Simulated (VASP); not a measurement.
All values below come from PBE GGA with D3 dispersion (Becke-Johnson damping), VASP's PBE PAW potentials (set 64) (plane waves; VASP).

VASP input:

INCAR:
```
ISMEAR=1
EDIFF=1E-6   ! SCF stop (eV)
SYSTEM=HgS
ISIF=3   ! ions, shape and volume
LCHARG=.FALSE.
ALGO=Normal   ! blocked Davidson
ENCUT=520   ! plane-wave cut-off (eV)
LREAL=.FALSE.
GGA=PE   ! PBE
NSW=60   ! most ionic steps
PREC=Accurate
NELM=100
IVDW=12   ! D3, Becke-Johnson
LMAXMIX=6
EDIFFG=-0.01
LASPH=.TRUE.
LWAVE=.FALSE.
SIGMA=0.1   ! width (eV)
IBRION=2   ! conjugate gradients
```

**KPOINTS**
```
Automatic mesh
0
Gamma
10 10 10
0 0 0
```

File POSCAR:
```
HgS
1
   -0.0000000000     2.9628039291     2.9628039291
    2.9628039291    -0.0000000000     2.9628039291
    2.9628039291     2.9628039291     0.0000000000
Hg S
1 1
Direct
  1.0000000000   1.0000000000   1.0000000000
  0.2500000000   0.2500000000   0.2500000000
```

POTCAR, in this order: Hg S (PBE.64 set). Program: vasp_std.

Output of the run:

**OUTCAR**
```
 ion  position               nearest neighbor table
   1  0.000  0.000  0.000-   2 2.57   2 2.57   2 2.57   2 2.57
   2  0.250  0.250  0.250-   1 2.57   1 2.57   1 2.57   1 2.57
  LATTYP: Found a face centered cubic cell.
 ALAT       =     5.9256078582
 Subroutine PRICEL returns:
 Original cell was already a primitive cell.
 Subroutine GETGRP returns: Found 24 space group operations
The static configuration has the point symmetry T_d .
The dynamic configuration has the point symmetry T_d .
 Subroutine INISYM returns: Found 24 space group operations
 Subroutine IBZKPT returns following result:
 Found     47 irreducible k-points:

 Following reciprocal coordinates:
            Coordinates               Weight
  0.000000  0.000000  0.000000      1.000000
  0.100000  0.000000  0.000000      8.000000
  0.200000  0.000000  0.000000      8.000000
  0.300000  0.000000  0.000000      8.000000
  0.400000  0.000000  0.000000      8.000000
  0.500000  0.000000  0.000000      4.000000
  0.100000  0.100000  0.000000      6.000000
  0.200000  0.100000  0.000000     24.000000
  0.300000  0.100000  0.000000     24.000000
...
```

File OSZICAR:
```
       N       E                     dE             d eps       ncg     rms          rms(c)
DAV:   1     0.116279069312E+03    0.11628E+03   -0.88043E+03  1222   0.125E+03
DAV:   2     0.170860820421E+00   -0.11611E+03   -0.11060E+03  1377   0.286E+02
DAV:   3    -0.494806270986E+01   -0.51189E+01   -0.50938E+01  1452   0.621E+01
DAV:   4    -0.499102198944E+01   -0.42959E-01   -0.42948E-01  1397   0.586E+00
DAV:   5    -0.499166126347E+01   -0.63927E-03   -0.63927E-03  1457   0.712E-01    0.101E+01
DAV:   6    -0.455071883665E+01    0.44094E+00   -0.93249E-01  1815   0.150E+01    0.772E+00
DAV:   7    -0.454445362537E+01    0.62652E-02   -0.18508E-01  1247   0.356E+00    0.357E+00
DAV:   8    -0.454259551378E+01    0.18581E-02   -0.21188E-02  1337   0.217E+00    0.296E-01
DAV:   9    -0.454220523451E+01    0.39028E-03   -0.34097E-03  1412   0.100E+00    0.104E-01
DAV:  10    -0.454221893417E+01   -0.13700E-04   -0.29873E-04  1312   0.235E-01    0.711E-02
DAV:  11    -0.454222285790E+01   -0.39237E-05   -0.25513E-05  1392   0.420E-02    0.778E-02
DAV:  12    -0.454222688744E+01   -0.40295E-05   -0.28171E-06  1367   0.125E-02    0.894E-02
DAV:  13    -0.454237374727E+01   -0.14686E-03   -0.41982E-04  1232   0.125E-01    0.419E-01
DAV:  14    -0.454227492641E+01    0.98821E-04   -0.87201E-05  1232   0.828E-02    0.213E-01
DAV:  15    -0.454224622998E+01    0.28696E-04   -0.65762E-05  1247   0.504E-02    0.454E-02
DAV:  16    -0.454224435197E+01    0.18780E-05   -0.42652E-06  1357   0.142E-02    0.865E-03
DAV:  17    -0.454224415801E+01    0.19396E-06   -0.50091E-07   641   0.525E-03
   1 F= -.51572074E+01 E0= -.51572725E+01  d E =-.515721E+01
```

**OUTCAR**
```
------------------------ aborting loop because EDIFF is reached ----------------------------------------
 Edisp (eV)   -0.61496
  FORCE on cell =-STRESS in cart. coord.  units (eV):
  Direction    XX          YY          ZZ          XY          YZ          ZX
  --------------------------------------------------------------------------------------
  Total      -0.01606    -0.01606    -0.01606    -0.00000    -0.00000     0.00000
  in kB      -0.49475    -0.49475    -0.49475    -0.00000    -0.00000     0.00000
  external pressure =       -0.49 kB  Pullay stress =        0.00 kB
  volume of cell :       52.02
      direct lattice vectors                 reciprocal lattice vectors
     0.000000000  2.962803929  2.962803929    -0.168759058  0.168759058  0.168759058
     2.962803929  0.000000000  2.962803929     0.168759058 -0.168759058  0.168759058
     2.962803929  2.962803929  0.000000000     0.168759058  0.168759058 -0.168759058
  FREE ENERGIE OF THE ION-ELECTRON SYSTEM (eV)
  ---------------------------------------------------
  free  energy   TOTEN  =        -5.1572074263 eV

  energy  without entropy=       -5.1574025214  energy(sigma->0) =       -5.15727246

 reached required accuracy - stopping structural energy minimisation
```
(Selected blocks of OUTCAR.)

The compound is HgS in the zinc blende structure, metacinnabar; cinnabar is the stable form. It was relaxed first. The start is the result of an earlier pass.
